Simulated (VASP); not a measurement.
Here is the system:

```
CELL_PARAMETERS angstrom
      0.00000     2.98613     2.98613
      2.98613     0.00000     2.98613
      2.98613     2.98613     0.00000
ATOMIC_POSITIONS crystal
  Pb 0.00000 0.00000 0.00000
  S  0.50000 0.50000 0.50000
```

These are r2SCAN meta-GGA, VASP's PBE PAW potentials (set 64) (plane waves; VASP) values and carry that method's errors. Numerical set-up: 480 eV cut-off, 10×10×10 Γ-centred mesh, Gaussian smearing of 0.050 eV, potentials Pb_d S.

Unless said otherwise, spin-orbit coupling is left out, though it shifts the bands of the heavy elements here.

Each row applies one change to this cell, which was relaxed at other settings and keeps the small stress of the first row; at a fixed cut-off the stress holds a Pulay part, so it need not integrate to ΔE exactly. Stress is in GPa, positive when the cell is compressed; gaps are those on the k-mesh, and 0.00 means metallic.

| change | ΔE (meV/atom) | σxx | σyy | σzz | largest shear component, with its sign (GPa) | gap (eV) |
|---|---|---|---|---|---|---|
| none | 0.0 | 0.05 | 0.05 | 0.05 | 0.00 | 0.70 |
| biaxial strain of +0.5 % in the xy plane | 0.5 | -0.71 | -0.71 | -0.12 | 0.00 | 0.73 |
| biaxial strain of -0.5 % in the xy plane | 0.9 | 0.87 | 0.87 | 0.23 | 0.00 | 0.66 |
| biaxial strain of +1.0 % in the xy plane | [?] | [?] | [?] | [?] | [?] | [?] |
| biaxial strain of -1.0 % in the xy plane | 3.1 | 1.74 | 1.74 | 0.41 | 0.00 | 0.62 |
| biaxial strain of -1.5 % in the xy plane | 6.8 | 2.66 | 2.66 | 0.59 | 0.00 | 0.58 |
| biaxial strain of -2.0 % in the xy plane | [?] | [?] | [?] | [?] | [?] | [?] |

Q: Complete the blanks.

A: 
- biaxial strain of +1.0 % in the xy plane, ΔE (meV/atom): 2.1
- biaxial strain of +1.0 % in the xy plane, σxx: -1.42
- biaxial strain of +1.0 % in the xy plane, σyy: -1.42
- biaxial strain of +1.0 % in the xy plane, σzz: -0.30
- biaxial strain of +1.0 % in the xy plane, largest shear component, with its sign (GPa): 0.00
- biaxial strain of +1.0 % in the xy plane, gap (eV): 0.77
- biaxial strain of -2.0 % in the xy plane, ΔE (meV/atom): 12.0
- biaxial strain of -2.0 % in the xy plane, σxx: 3.65
- biaxial strain of -2.0 % in the xy plane, σyy: 3.65
- biaxial strain of -2.0 % in the xy plane, σzz: 0.78
- biaxial strain of -2.0 % in the xy plane, largest shear component, with its sign (GPa): 0.00
- biaxial strain of -2.0 % in the xy plane, gap (eV): 0.53

Failed runs are left out, and for metals the shear rows, which the mesh's noise covers.

The compound is PbS in the rock salt structure.
